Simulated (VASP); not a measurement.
VASP runs on AgI (space group F-43m) share one base input (PBE GGA, plane waves, VASP's PBE PAW potentials (set 64)) and change the settings named in each case.

**POSCAR**
```
AgI
1
    0.0000000000     3.2262990000     3.2262990000
    3.2262990000     0.0000000000     3.2262990000
    3.2262990000     3.2262990000     0.0000000000
Ag I
1 1
Direct
  0.0000000000   0.0000000000   0.0000000000
  0.7500000000   0.7500000000   0.7500000000
```

**KPOINTS**
```
Automatic mesh
0
Gamma
9 9 9
0 0 0
```

**INCAR**
```
# general
SYSTEM  = AgI
PREC    = Accurate
ENCUT   = 300   # plane-wave cut-off (eV)
LREAL   = .False.   # projection in real space or not
LASPH   = .True.

# electronic loop
EDIFF   = 1E-6   # SCF stop (eV)
NELM    = 100   # most electronic steps
ALGO    = Normal   # blocked Davidson
LMAXMIX = 4

# smearing
ISMEAR  = -1   # Fermi-Dirac
SIGMA   = 0.01

# functional
GGA     = PE   # PBE

# ions
ISIF    = 2   # forces and stress, cell fixed

# output
LWAVE   = .False.
LCHARG  = .False.
```

POTCAR, in this order: Ag I (PBE.64 set). Program: vasp_std.

```csv
change,E(σ→0) (eV/atom),pressure (GPa)
base run,-2.3785,2.46
GGA = PS,-2.7309,(withheld)
"GGA_COMPAT = .FALSE., LNONCOLLINEAR = .TRUE., LSORBIT = .TRUE., MAGMOM = 0.0 0.0 0.0 0.0 0.0 0.0, program vasp_ncl",-2.4549,(withheld)
KPOINTS 4×4×4 Γ-centred mesh,-2.3683,2.60
```

Question: Fill in the missing entries.

Answer: 
- GGA_COMPAT = .FALSE., LNONCOLLINEAR = .TRUE., LSORBIT = .TRUE., MAGMOM = 0.0 0.0 0.0 0.0 0.0 0.0, program vasp_ncl, pressure (GPa): 2.48
- GGA = PS, pressure (GPa): -0.15

Energies of different potentials or functionals have different zeros.  Unless said otherwise, spin-orbit coupling is left out, though it shifts the bands of the heavy elements here. At 300 eV the pressure can carry a Pulay error.

Left out are runs that ran out of time, are held back, or changed the cell or the kind of run, fixed moments of cells without a moment, rows past the twelfth, gaps on odd meshes, pressures of charged cells and columns that move by less than the noise.

The structure comes from a computed database's AgI entry; how it stands against other phases isn't given here. The cell was not relaxed at this level, its lattice was scaled by up to 2.5 %.
